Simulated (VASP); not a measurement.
# Ba6Hf8SbO24 (a cell with a defect) in VASP: single point with r2SCAN

Aim: the single point of Ba6Hf8SbO24 (a cell with a defect) with r2SCAN.

Program: VASP 6.6.1. These are calculated values, not measurements. Logs are shortened: lines on timing, memory, paths and dates and some standing lists are left out, and cuts for length are marked.

### Step 1. The cell of the first run

The cell holds a defect, 39 atoms: a = 8.315 Å, b = 8.315 Å, c = 8.315 Å, α = 90.00°, β = 90.00°, γ = 90.00°.

### Step 2. Single point, r2SCAN, collinear spin

Contents of POSCAR:

```
Ba6Hf8SbO24
1.0
    8.3151870000      0.0000000000      0.0000000000
    0.0000000000      8.3151870000      0.0000000000
    0.0000000000      0.0000000000      8.3151870000
Ba Sb Hf O
6 1 8 24
Direct
    0.9958170000      0.0023570000      0.4906710000
    0.9957310000      0.4906150000      0.0023080000
    0.9926320000      0.4984680000      0.4984480000
    0.5119990000      0.0039110000      0.0038780000
    0.5024190000      0.0049150000      0.4980980000
    0.5025880000      0.4981130000      0.0047780000
    0.4382890000      0.5512660000      0.5503870000
    0.2506400000      0.2489970000      0.2490040000
    0.2483010000      0.2426030000      0.7521200000
    0.2481750000      0.7521900000      0.2424720000
    0.2356420000      0.7647110000      0.7647280000
    0.7511110000      0.2492020000      0.2492140000
    0.7505800000      0.2491300000      0.7491930000
    0.7505290000      0.7492140000      0.2490990000
    0.7558940000      0.7510450000      0.7510330000
    0.2558620000      0.2653490000      0.9974290000
    0.2495340000      0.2495200000      0.4996010000
    0.2672910000      0.7362300000      0.9982080000
    0.2674400000      0.7275860000      0.5024380000
    0.7455880000      0.2538220000      0.9988430000
    0.7587220000      0.2412760000      0.4986240000
    0.7307240000      0.7440010000      0.9971240000
    0.7573750000      0.7539240000      0.4991620000
    0.0014050000      0.2559980000      0.2556610000
    0.0028200000      0.2575030000      0.7418070000
    0.0027650000      0.7416720000      0.2578440000
    0.0014680000      0.7415690000      0.7408690000
    0.5014830000      0.2403830000      0.2404850000
    0.5005110000      0.2554660000      0.7520540000
    0.5004250000      0.7521900000      0.2549270000
    0.4972870000      0.7216630000      0.7221520000
    0.2559260000      0.9974130000      0.2638920000
    0.2681990000      0.9982290000      0.7381210000
    0.2501470000      0.4995930000      0.2517450000
    0.2668290000      0.5024330000      0.7258510000
    0.7457940000      0.9988300000      0.2543130000
    0.7305110000      0.9971470000      0.7436800000
    0.7584500000      0.4986150000      0.2409460000
    0.7581720000      0.4991780000      0.7545550000
```

Contents of INCAR.step1:

```
SYSTEM = Ba6Hf8SbO24
PREC = Accurate
ENCUT = 580
ISMEAR = -1
SIGMA = 0.05
LREAL = Auto
LASPH = .TRUE.
NELM = 200
ISPIN = 2
MAGMOM = 0 0 0 0 0 0 2 0 0 0 0 0 0 0 0 0 0 0 0 0 0 0 0 0 0 0 0 0 0 0 0 0 0 0 0 0 0 0 0
LMAXMIX = 4
NELECT = 288.0
ISYM = 0
NBANDS = 174
GGA = PE
ALGO = Normal
EDIFF = 1E-5
LWAVE = .TRUE.
LCHARG = .FALSE.
GGA_COMPAT = .FALSE.
NCORE = 4
```

Contents of INCAR.step2:

```
SYSTEM = Ba6Hf8SbO24
PREC = Accurate
ENCUT = 580
EDIFF = 1E-6
ISMEAR = -1
SIGMA = 0.05
LREAL = Auto
LASPH = .TRUE.
NELM = 200
ALGO = Normal
ISIF = 2
LWAVE = .FALSE.
LCHARG = .FALSE.
ISPIN = 2
MAGMOM = 0 0 0 0 0 0 2 0 0 0 0 0 0 0 0 0 0 0 0 0 0 0 0 0 0 0 0 0 0 0 0 0 0 0 0 0 0 0 0
LORBIT = 11
LMAXMIX = 4
METAGGA = R2SCAN
LMIXTAU = .TRUE.
NELECT = 288.0
ISYM = 0
NBANDS = 174
ISTART = 1
GGA_COMPAT = .FALSE.
NCORE = 4
```

Contents of KPOINTS:

```
Automatic mesh
0
Gamma
  1 1 1
  0.25 0.25 0.25
```

Potentials or basis: VASP PAW PBE potentials, release 64 (Ba_sv, Sb, Hf_pv, O).

On the command line:

```
$ cat potpaw_PBE.64/Ba_sv/POTCAR potpaw_PBE.64/Sb/POTCAR potpaw_PBE.64/Hf_pv/POTCAR potpaw_PBE.64/O/POTCAR > POTCAR
$ cp INCAR.step1 INCAR
$ mpirun -np 4 vasp_std > vasp.out
$ cp INCAR.step2 INCAR
$ mpirun -np 4 vasp_std > vasp.out
```

OUTCAR:

```text
SYSTEM = Ba6Hf8SbO24
   PREC = Accurate
   ENCUT = 580
   EDIFF = 1E-6
   ISMEAR = -1
   LREAL = Auto
   LASPH = .TRUE.
   NELM = 200
   ISIF = 2
   ISPIN = 2
   LORBIT = 11
   METAGGA = R2SCAN
   NELECT = 288.0
   ISYM = 0
   ISTART = 1

 ion  position               nearest neighbor table
   1  0.996  0.002  0.491-  21 2.80  36 2.86  23 2.86  32 2.87  24 2.88  26 2.91  17 2.95  25 2.98
                            27 3.01  37 3.05  33 3.06  19 3.21  12 3.52  14 3.55   8 3.57  10 3.60
   2  0.996  0.491  0.002-  38 2.80  39 2.86  16 2.86  20 2.86  24 2.87  25 2.91  34 2.96  26 2.98
                            27 3.01  18 3.04  22 3.05  35 3.22  12 3.52  13 3.55   8 3.57   9 3.60
   3  0.993  0.498  0.498-  26 2.85  25 2.85  24 2.85  27 2.86  39 2.89  23 2.89  21 2.89  38 2.89
                            35 2.96  34 2.97  17 2.97  19 2.98  12 3.55  13 3.56  15 3.56  14 3.56
   4  0.512  0.004  0.004-  28 2.78  22 2.83  37 2.83  20 2.84  36 2.85  30 2.96  29 2.96  33 3.00
                            18 3.02  32 3.04  16 3.04  31 3.32  12 3.50  14 3.55  13 3.55  15 3.60
   5  0.502  0.005  0.498-  37 2.79  33 2.79  32 2.83  36 2.86  21 2.90  28 2.90  30 2.92  17 2.93
                            29 2.97  23 2.97  31 3.00  19 3.02  12 3.56  13 3.57   8 3.58   9 3.58
   6  0.503  0.498  0.005-  18 2.78  22 2.79  16 2.82  20 2.87  38 2.90  28 2.90  29 2.91  34 2.94
                            30 2.96  39 2.97  31 3.00  35 3.04  12 3.56  14 3.57   8 3.58  10 3.58
   7  0.438  0.551  0.550-  31 2.07  35 2.08  19 2.08  11 3.03  10 3.44   9 3.45  15 3.54   3 3.76
                             5 3.83   6 3.84
   8  0.251  0.249  0.249-  24 2.07  17 2.08  34 2.08  28 2.09  32 2.10  16 2.10   1 3.57   2 3.57
                             5 3.58   6 3.58   4 3.61   3 3.63
   9  0.248  0.243  0.752-  33 2.04  25 2.05  16 2.05  29 2.10  17 2.10  35 2.18   7 3.45   5 3.58
[... 23 lines left out ...]
  26  0.003  0.742  0.258-  10 2.05  14 2.10   3 2.85   1 2.91   2 2.98
  27  0.001  0.742  0.741-  11 1.97  15 2.05   3 2.86   1 3.01   2 3.01
  28  0.501  0.240  0.240-  12 2.08   8 2.09   4 2.78   5 2.90   6 2.90
  29  0.501  0.255  0.752-  13 2.08   9 2.10   6 2.91   4 2.96   5 2.97
  30  0.500  0.752  0.255-  14 2.08  10 2.10   5 2.92   4 2.96   6 2.96
  31  0.497  0.722  0.722-   7 2.07  15 2.18  11 2.23   6 3.00   5 3.00   4 3.32
  32  0.256  0.997  0.264-  10 2.05   8 2.10   5 2.83   1 2.87   4 3.04
  33  0.268  0.998  0.738-  11 1.97   9 2.04   5 2.79   4 3.00   1 3.06
  34  0.250  0.500  0.252-   8 2.08  10 2.10   6 2.94   2 2.96   3 2.97
  35  0.267  0.502  0.726-   7 2.08   9 2.18  11 2.22   3 2.96   6 3.04   2 3.22
  36  0.746  0.999  0.254-  14 2.08  12 2.08   4 2.85   1 2.86   5 2.86
  37  0.731  0.997  0.744-  15 2.06  13 2.10   5 2.79   4 2.83   1 3.05
  38  0.758  0.499  0.241-  12 2.08  14 2.09   2 2.80   3 2.89   6 2.90
  39  0.758  0.499  0.755-  13 2.08  15 2.09   2 2.86   3 2.89   6 2.97

IMPORTANT INFORMATION: All symmetrisations will be switched off!
NOSYMM: (Re-)initialisation of all symmetry stuff for point group C_1.

----------------------------------------------------------------------------------------

                                     Primitive cell

  volume of cell :     574.9314

  direct lattice vectors                    reciprocal lattice vectors
     8.315187000  0.000000000  0.000000000     0.120261877  0.000000000  0.000000000
[... 204 lines left out ...]
      5     -28.0653      1.00000
      6     -28.0557      1.00000
[... 625 lines left out ...]
    155       8.0109      0.00000
    156       8.0918      0.00000
 Fermi energy:         1.7879459163

 spin component 2

 k-point     1 :       0.2500    0.2500    0.2500
  band No.  band energies     occupation
      1     -28.3685      1.00000
      2     -28.3673      1.00000
      3     -28.3597      1.00000
      4     -28.0738      1.00000
      5     -28.0633      1.00000
      6     -28.0592      1.00000
[... 625 lines left out ...]
    155       8.0096      0.00000
    156       8.0968      0.00000
 [bands above 156 left out]

------------------------ aborting loop because EDIFF is reached ----------------------------------------

  FORCE on cell =-STRESS in cart. coord.  units (eV):
  Direction    XX          YY          ZZ          XY          YZ          ZX
  --------------------------------------------------------------------------------------
  -------------------------------------------------------------------------------------
  Total       -4.1326519     -4.8743785     -4.7560668     -0.3698944      0.4195026     -0.3097477
  in kB      -11.5165752    -13.5835651    -13.2538626     -1.0307950      1.1690394     -0.8631825
  external PRESSURE =     -12.7846676 kB  Pullay stress =       0.0000000 kB

 VOLUME and BASIS-vectors are now :
 -----------------------------------------------------------------------------
  energy-cutoff  :      580.00
  volume of cell :      574.93
      direct lattice vectors                 reciprocal lattice vectors
     8.315187000  0.000000000  0.000000000     0.120261877  0.000000000  0.000000000
     0.000000000  8.315187000  0.000000000     0.000000000  0.120261877  0.000000000
     0.000000000  0.000000000  8.315187000     0.000000000  0.000000000  0.120261877

 POSITION                                       TOTAL-FORCE (eV/Angst)
 -----------------------------------------------------------------------------------
      8.28040      0.01960      4.08002         0.095330     -0.035377      0.081174
      8.27969      4.07956      0.01919         0.093917      0.100923     -0.015764
      8.25392      4.14485      4.14469         0.003595     -0.000436     -0.012074
      4.25737      0.03252      0.03225        -0.184191     -0.071561     -0.055666
      4.17771      0.04087      4.14178        -0.004934      0.014703     -0.054011
      4.17911      4.14190      0.03973        -0.015192     -0.027006      0.028431
[... 31 lines left out ...]
      6.30665      4.14608      2.00351        -0.064238      0.062695      0.038800
      6.30434      4.15076      6.27427        -0.096933      0.011643     -0.052666
 -----------------------------------------------------------------------------------
    total drift:                               -0.027155      0.004045      0.003886

  FREE ENERGIE OF THE ION-ELECTRON SYSTEM (eV)
  ---------------------------------------------------
  free  energy   TOTEN  =      -825.9501754013 eV

  energy  without entropy=     -825.8539092349  energy(sigma->0) =     -825.90204232

 total charge

# of ion       s       p       d       tot
------------------------------------------
    1        2.012   5.648   0.253   7.913
    2        2.012   5.648   0.254   7.914
    3        2.014   5.657   0.263   7.933
    4        2.013   5.648   0.259   7.920
    5        2.014   5.657   0.264   7.935
    6        2.014   5.657   0.264   7.935
[... 31 lines left out ...]
   38        1.565   3.499   0.000   5.063
   39        1.563   3.501   0.000   5.064
--------------------------------------------------
tot         53.573 172.500  13.353 239.425

 magnetization (x)

# of ion       s       p       d       tot
------------------------------------------
    1       -0.000   0.000  -0.002  -0.002
    2       -0.000  -0.000  -0.001  -0.001
    3       -0.000  -0.000  -0.001  -0.001
    4       -0.000  -0.000  -0.001  -0.001
    5       -0.000  -0.000  -0.001  -0.001
    6       -0.000   0.000  -0.001  -0.001
[... 31 lines left out ...]
   38       -0.000  -0.009   0.000  -0.010
   39        0.002   0.080   0.000   0.082
--------------------------------------------------
tot          0.006   0.586  -0.054   0.538
```

Run time: 34 min. Hardware: 4 MPI ranks of AMD EPYC 9R45 (Zen 5), shared host; peak memory 0.46 GiB.

Results:

* Free energy: -825.9502 eV
* Largest force: 0.267 eV/Å
* Net moment: 0.64 μB per cell
* Site moments: Ba -0.00; Sb -0.00; Hf -0.00, -0.02, +0.02, -0.01, -0.03, +0.00 (each value once); O +0.08, +0.10, +0.00, +0.15, +0.13, +0.09, -0.09, -0.08, -0.10, -0.00, -0.01 (each value once) μB
* Valence electrons inside the program's atomic spheres: Ba 7.91, 7.93, 7.92 (each value once); Sb 2.18; Hf 8.46, 8.49, 8.61, 8.51, 8.48 (each value once); O 5.07, 5.06, 5.11, 5.09, 5.08, 5.05 (each value once)

Forces on the atoms (eV/Å):
```
Ba   0.095 -0.035  0.081
Ba   0.094  0.101 -0.016
Ba   0.004  0.000 -0.012
Ba  -0.184 -0.072 -0.056
Ba  -0.005  0.015 -0.054
Ba  -0.015 -0.027  0.028
Sb  -0.152  0.157  0.154
Hf  -0.035 -0.016 -0.014
Hf  -0.013 -0.059  0.005
Hf  -0.013  0.007 -0.059
Hf  -0.041  0.074  0.078
Hf   0.022 -0.030  0.005
Hf   0.030 -0.019 -0.003
Hf   0.030  0.033 -0.023
Hf   0.030  0.002  0.005
O   -0.038 -0.121 -0.065
O    0.024  0.023  0.049
O   -0.113  0.109 -0.040
O    0.140 -0.117  0.029
O    0.041 -0.017 -0.092
O   -0.070  0.047  0.088
O    0.160  0.042 -0.065
O   -0.087 -0.052  0.037
O    0.068 -0.033 -0.029
O    0.022 -0.066  0.047
O    0.043  0.039 -0.060
O    0.024  0.088  0.091
O   -0.048  0.074  0.065
O   -0.006 -0.015 -0.031
O   -0.029 -0.036 -0.015
O   -0.022 -0.041 -0.044
O   -0.040 -0.061 -0.113
O   -0.118 -0.034  0.103
O    0.023  0.047  0.011
O    0.143  0.026 -0.108
O    0.030 -0.066 -0.011
O    0.168 -0.042  0.047
O   -0.064  0.063  0.039
O   -0.097  0.012 -0.053
```

Levels at points of the mesh, in eV from the Fermi level:
Spin up:
```
           k point  band 140  band 141  band 142  band 143  band 144  band 145  band 146  band 147  band 148  band 149
(0.25, 0.25, 0.25)     -0.39     -0.37     -0.35     -0.32     -0.29      0.04      4.57      4.74      5.14      5.19
```
Spin down:
```
           k point  band 140  band 141  band 142  band 143  band 144  band 145  band 146  band 147
(0.25, 0.25, 0.25)     -0.36     -0.33     -0.29     -0.28     -0.02      0.09      4.58      4.74
```

Caveat: the k points lie up to 0.76 Å⁻¹ apart; the cell carries a net charge on a neutralising background, which shifts energy and pressure; the cell is charged against a uniform background, so pressure and absolute levels hang on convention; the PAW data sets were made with another functional, which shifts forces and pressure a little; spin-orbit coupling is left out, which moves the levels of the heavy elements.
